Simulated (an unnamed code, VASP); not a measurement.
# Cross-check of KCaF3 (perovskite KCaF3) between VASP and the unnamed code, part 2 of 2

Aim: how closely do two programs agree when they are given the same cell, functional and k mesh? The cell is generated by rule, not measured, and may not be a known phase. The cell is taken from a series of runs on this material, whose earlier steps may have relaxed, scaled, displaced or heated it; both programs get it as it stands.

VASP 6.6.1 and the unnamed code.

So far. Step 2 (VASP: single point, HSE06): The run ends at a pressure of 2.79 GPa.

The structure was built from a prototype and need not be the compound's stable phase.

## (3) the unnamed code: single point, HSE06

Level of this step: the unnamed code beside VASP: Kohn-Sham DFT, plane waves, HSE06 (unnamed code).

The unnamed code runs on its default PAW (the set named soft_2) files.

The same cell, functional and mesh now go to the unnamed code, which takes its cutoff from its data sets.

Contents of input.yaml:

```yaml
crystal:
  lattice:
    - [4.38, 0.0, 0.0]
    - [0.0, 4.38, 0.0]
    - [0.0, 0.0, 4.38]
  atoms:
    - { symbol: K, position: [0.0, 0.0, 0.0] }
    - { symbol: Ca, position: [0.5, 0.5, 0.5] }
    - { symbol: F, position: [0.5, 0.5, 0.0] }
    - { symbol: F, position: [0.0, 0.5, 0.5] }
    - { symbol: F, position: [0.5, 0.0, 0.5] }
kpoints:
  mp_grid: { grid: [4, 4, 4] }
hamiltonian:
  xc: hse06
scf:
  occupations: { method: fixed }
  convergence: { dr2_threshold: 1.0e-08 }
output:
  eigenvalues: true
checkpoint:
  write: bulk-hse.run
  compress: false
  write_wavefunctions: false
```

Started as:

```bash
> dft run input.yaml --threads 4 --pin off --max-ram 12288MiB --backend cpu --events-out ev --progress --plain --runs-dir out
```

Numbers of over 12 decimals in the logs are rounded to 6 here.

What it wrote:

```text
Engine: dft, aarch64-unknown-linux-gnu
Pseudopotentials: kind: paw
Pseudopotential: K, paw, valence charge 9, recommended cutoff 420 eV (normal), K.paw
Pseudopotential: Ca, paw, valence charge 10, recommended cutoff 420 eV (normal), Ca.paw
Pseudopotential: F, paw, valence charge 7, recommended cutoff 420 eV (normal), F.paw
Functional definition: HSE06
  parameter a = 0.25
  parameter omega = 0.11/bohr
  exchange = pbe_x - a*pbe_x_sr(omega) + a*exact_x_sr(omega)
  correlation = pbe_c
davidson cushion auto → on  (no smearing: the cushion is to keep the highest requested band from converging to the state above it; pin scf.eigensolver.cushion to override)
Crystal: 5 atoms, lattice volume = 84.028 Å³
Basis set: ecut = 420 eV, 1647 PW (Γ)
Bands: 25, of which v1, the nominal top of the filled ones, is band 20 counted from 1 (19 counted from 0)
Symmetry: 48 space group operations
Space group: Pm-3m (ITA 221), of the structure as read, at distance tolerance 4.4e-5 Å
k-points: 10 of 64
Non-local potential: K, projectors of the file, l = 0: 3, l = 1: 2, l = 2: 2
Non-local potential: Ca, projectors of the file, l = 0: 3, l = 1: 2, l = 2: 2
Non-local potential: F, projectors of the file, l = 0: 2, l = 1: 2, l = 2: 1
PAW form: soft (Blöchl's): semilocal exchange-correlation on the pseudo side does not see the compensation charge
PAW frozen core: K, regenerated for the run's functional, and the local potential with it (the file was generated under x = pbe(κ = 0.804, μ = 0.219515), c = pbe(β = 0.066725))
PAW frozen core: Ca, regenerated for the run's functional, and the local potential with it (the file was generated under x = pbe(κ = 0.804, μ = 0.219515), c = pbe(β = 0.066725))
PAW frozen core: F, regenerated for the run's functional, and the local potential with it (the file was generated under x = pbe(κ = 0.804, μ = 0.219515), c = pbe(β = 0.066725))
PAW one-centre angular grid: K, 110 points (default); XC on 64 Gauss nodes
PAW one-centre angular grid: Ca, 110 points (default); XC on 64 Gauss nodes
PAW one-centre angular grid: F, 110 points (default); XC on 64 Gauss nodes
Initial density: superposition of atomic densities (neutral atoms: chi_scale 0, normalization atom), corrected by the library's trained network
Initial wavefunctions: pseudopotential atomic-orbital guess
Functional: x = pbe(κ = 0.804, μ = 0.219515), c = pbe(β = 0.066725), warm-up for x = pbe(κ = 0.804, μ = 0.219515) + 0.25 (exact − pbe) at short range (hse, ω = 0.207870 Å⁻¹), c = pbe(β = 0.066725); HSE06 as pw.x's `hse` composes it (authors' and Libxc's form: `xc: wpbeh`)
SCF iter   1: F=—  HF=-5788.522022 eV  |F-HF|=—  |Δ(HF+E_count)|=         —  Δρ=5.78e-4  dr2=1.19e-4  ethr=1.77e-3  ⟨swp⟩=2.4  Hψ=1848  notcnv=0
preconditioner: auto → none  [insulator: Δε(μ)=6.460 eV  Ē_g=17.579 eV  n_scr=18 (ndim 8)  ℏωp=24.3 eV  f_vac=0.090]
SCF iter   2: F=-5788.522520 eV  HF=-5788.522422 eV  |F-HF|=9.79e-5  |Δ(HF+E_count)|=   4.00e-4  Δρ=2.93e-4  dr2=2.88e-5  ethr=2.98e-7  ⟨swp⟩=8.4  Hψ=1030  notcnv=0  defer=10
SCF 1 stopped early in 2 iterations: F = -5788.522520 eV  dr2 = 2.88e-5
  greatest PAW one-centre occupation: 0.996 electrons in one spin orbital (limit 2), on the Ca atom at site 1 (counted from 0), in its partial waves of l = 0
Initial density: handed on by an earlier stage of this run
Initial wavefunctions: those handed on with the density
Functional: x = pbe(κ = 0.804, μ = 0.219515) + 0.25 (exact − pbe) at short range (hse, ω = 0.207870 Å⁻¹), c = pbe(β = 0.066725); HSE06 as pw.x's `hse` composes it (authors' and Libxc's form: `xc: wpbeh`)
Exchange kernel: α = 0.2500, screened, ω = 0.2079 Å⁻¹, Wigner–Seitz truncation, v(0) = 1041.1205 eV·Å³, q-mesh 4×4×4, nearest image of the exchange supercell L = 17.52 Å, pair-density grid 24×24×24, without the augmentation charges, whose exchange is taken in its separable form by FFT convolution over the k-point mesh (sized by the pseudopotential files, 30×30×30 at the most), smooth part of the exact exchange by density-matrix convolution
Frozen-core exchange: fock
SCF iter   1: F=—  HF=-5789.774347 eV  |F-HF|=—  |Δ(HF+E_count)|=         —  Δρ=8.63e-3  dr2=7.75e-2  ethr=7.20e-7  ⟨swp⟩=9.5  Hψ=1460  notcnv=0
preconditioner: auto → none  [insulator: Δε(μ)=8.688 eV  Ē_g=20.452 eV  n_scr=18 (ndim 8)  ℏωp=24.3 eV  f_vac=0.090]
SCF iter   2: F=—  HF=-5789.751927 eV  |F-HF|=—  |Δ(HF+E_count)|=   2.24e-2  Δρ=6.18e-3  dr2=1.07e-2  ethr=7.20e-7  ⟨swp⟩=6.9  Hψ=1200  notcnv=0
SCF iter   3: F=—  HF=-5789.760425 eV  |F-HF|=—  |Δ(HF+E_count)|=   8.50e-3  Δρ=2.21e-3  dr2=2.55e-3  ethr=7.20e-7  ⟨swp⟩=5.7  Hψ=1027  notcnv=0
SCF iter   4: F=—  HF=-5789.759487 eV  |F-HF|=—  |Δ(HF+E_count)|=   9.38e-4  Δρ=9.38e-4  dr2=4.48e-4  ethr=7.20e-7  ⟨swp⟩=4.7  Hψ=788  notcnv=0
iter 5 solved again at ethr=1.65e-9 eV; its pass at ethr=7.20e-7 eV (dr2=6.62e-7 eV) is discarded
SCF iter   5: F=—  HF=-5789.759337 eV  |F-HF|=—  |Δ(HF+E_count)|=   1.49e-4  Δρ=3.31e-5  dr2=5.74e-5  ethr=1.65e-9  ⟨swp⟩=5.1  Hψ=1568  notcnv=0
eigensolver tolerance schedule: the retry pair's looser diagonalisation over-reported the residual by 0.94 of it (diagonalisation noise at 0.95 of the residual, at the tolerance the schedule requests for it); recorded, not acted on — ethr = c·dr2/N_el stays at c = 1.0e-1
SCF iter   6: F=—  HF=-5789.759992 eV  |F-HF|=—  |Δ(HF+E_count)|=   6.55e-4  Δρ=6.08e-4  dr2=2.03e-4  ethr=8.51e-10  ⟨swp⟩=8.7  Hψ=1335  notcnv=0  defer=5
SCF iter   7: F=-5789.759924 eV  HF=-5789.759924 eV  |F-HF|=2.32e-8  |Δ(HF+E_count)|=   6.81e-5  Δρ=1.41e-5  dr2=7.35e-7  ethr=8.51e-10  ⟨swp⟩=6.4  Hψ=1158  notcnv=0
SCF 2 stopped early in 7 iterations: F = -5789.759924 eV  dr2 = 7.35e-7
hybrid outer 1: dexx = +1.355e-2 eV, tail = 2.10e-5 eV
Exchange kernel: α = 0.2500, screened, ω = 0.2079 Å⁻¹, Wigner–Seitz truncation, v(0) = 1041.1205 eV·Å³, q-mesh 4×4×4, nearest image of the exchange supercell L = 17.52 Å, pair-density grid 24×24×24, without the augmentation charges, whose exchange is taken in its separable form by FFT convolution over the k-point mesh (sized by the pseudopotential files, 30×30×30 at the most), smooth part of the exact exchange by density-matrix convolution
Frozen-core exchange: fock
SCF iter   1: F=—  HF=-5789.760199 eV  |F-HF|=—  |Δ(HF+E_count)|=         —  Δρ=8.77e-5  dr2=4.43e-6  ethr=2.62e-7  ⟨swp⟩=5.2  Hψ=709  notcnv=0
preconditioner: auto → none  [insulator: Δε(μ)=8.504 eV  Ē_g=20.331 eV  n_scr=18 (ndim 8)  ℏωp=24.3 eV  f_vac=0.108]
iter 2 solved again at ethr=2.41e-10 eV; its pass at ethr=1.08e-8 eV (dr2=9.66e-8 eV) is discarded
SCF iter   2: F=—  HF=-5789.760197 eV  |F-HF|=—  |Δ(HF+E_count)|=   1.45e-6  Δρ=2.13e-5  dr2=1.29e-7  ethr=2.41e-10  ⟨swp⟩=4.2  Hψ=1317  notcnv=0
SCF iter   3: F=—  HF=-5789.760198 eV  |F-HF|=—  |Δ(HF+E_count)|=   3.12e-7  Δρ=4.54e-6  dr2=1.06e-8  ethr=2.36e-10  ⟨swp⟩=6.6  Hψ=831  notcnv=0  defer=2
SCF iter   4: F=-5789.760198 eV  HF=-5789.760198 eV  |F-HF|=1.49e-10  |Δ(HF+E_count)|=   2.97e-9  Δρ=7.87e-7  dr2=3.27e-10  ethr=2.19e-11  ⟨swp⟩=3.9  Hψ=710  notcnv=0
SCF 3 converged in 4 iterations: F = -5789.760198 eV  dr2 = 3.27e-10
hybrid outer 2: dexx = +5.162e-7 eV, tail = 1.20e-8 eV, Δε = 1.84e-3 eV (about 4.44e-5 eV left of the loop's levels)
the search or the solves at the SCF's close seem to have found levels that the self-consistency loop had missed (the run counts 4). By its estimate they hold under 1e-12 electrons; where the run keeps them, the occupations were computed again with them
hybrid SCF converged: 2 outer / 11 inner (+2 warm-up), last move |dexx| = 5.16e-7 eV, tail = 1.20e-8 eV
Stability not checked: this state was not tested for a lower state beside it, because the functional holds exact exchange (a hybrid, or Hartree-Fock), whose exchange loop this test does not read (fock_operator; see scf.lower_state_search)
Free energy (F): -5789.760198 eV
Frozen-core exchange: fock
Harris-Foulkes:  -5789.760198 eV  (|F-HF|=1.49e-10)
Internal energy: -5789.760198 eV  (E = F + TS)
E sigma→0 (E₀):  -5789.760198 eV
Fermi energy:    0.055018 eV
--- Per-component energies (eV) ---
  E_band       = -427.613408
  E_kinetic    = 1163.290444
  E_local      = -3163.837152  (includes V_loc(G=0)·N_el)
  E_nonlocal   = 292.036645
  E_hartree    = 1155.934944
  E_xc         = -412.042116
  E_vxc        = -513.579570  (∫ρ·V_xc dr)
  E_exx        = -133.338370  (= α·E_x^exact, valence–valence)
  E_paw        = -2214.674505  (= ΣΔE_a)
  E_vpaw       = -250.723882  (= ΣTr[D̂ρ^β])
  E_aug_tail   = 0.006172  (compensation charges beyond the density's cutoff)
  E_ewald      = -2476.752313
  E_core_change = -0.383946  (= ΣΔE_core)
  E_smearing   = -0.000000  (= −TS)
  E_closure    = 0.000000  (closes the sum)
  Σ components = -5789.760198   (vs F -5789.760198, Δ=0.00e0)
--- Band table (eV; the first three rows and the last of 10) ---
  k-point 0: bands = [... 16 lower, -0.3890, -0.0941, -0.0941, -0.0941, 8.5573, 11.5223, 11.5223, 11.6545, ... 1 higher]
  k-point 1: bands = [... 16 lower, -0.4859, -0.4558, -0.1376, -0.1376, 9.3540, 11.8214, 11.8747, 11.9424, ... 1 higher]
  k-point 2: bands = [... 16 lower, -0.6364, -0.5206, -0.1699, -0.1699, 10.7173, 11.4964, 12.1697, 12.4533, ... 1 higher]
  k-point 9: bands = [... 16 lower, -1.3440, 0.0550, 0.0550, 0.0550, 12.2908, 12.2908, 12.2908, 13.1171, ... 1 higher]
```

The job ended after 7.3 s (4 threads of Arm Neoverse V1, shared host; peak memory 1.3 GiB).

Reading the cycles: dr2 is the Hartree energy of the density residual (eV), the measure of convergence; HF is the Harris–Foulkes estimate of the energy, which meets the free energy F at convergence.

## (4) Comparison

Known differences besides the potentials themselves: exact exchange at q = 0 is treated differently, which shows on coarse meshes; VASP keeps PBE cores, the unnamed code makes them for the functional; fixed occupations in the unnamed code, narrow Gaussian smearing in VASP; the cutoff is 420 eV in the unnamed code and 520 eV in VASP; VASP takes a coarser grid for exact exchange (PRECFOCK = Fast). Total energies have different zeros and are not compared.

The two programs side by side:

| quantity | unnamed code | VASP | difference |
| --- | --- | --- | --- |
| gap on the k mesh (eV) | 8.502 | 8.481 | +0.021 |

A gap on the mesh is an upper bound, since the band edges may lie between its points.

## (5) Summary of results

| Quantity | Value |
| --- | --- |
| difference in gap on the k mesh (single point, HSE06) | 0.021 eV |

The difference in gap on the k mesh is 0.021 eV (single point, HSE06), within the 0.08 eV picked in this series as the mark of a large difference. Such differences can come from data sets, numerical settings and the points named under the comparisons, not from the functional's error against experiment.

[Lines on the potential files, build, host, timing and source positions are cut from VASP's logs without a mark.]

[Logs are printed without paths, hosts, clocks, repeated set-up lines and the standing remarks that a program may print on its own settings, such as how far it seeks lower states.]

[Hosts, paths, dates, database ids (printed as entryN), source tags and the programs' standing remarks are cut or masked in the printed files.]

[VASP runs that did not converge can be left out without a line of their own.]
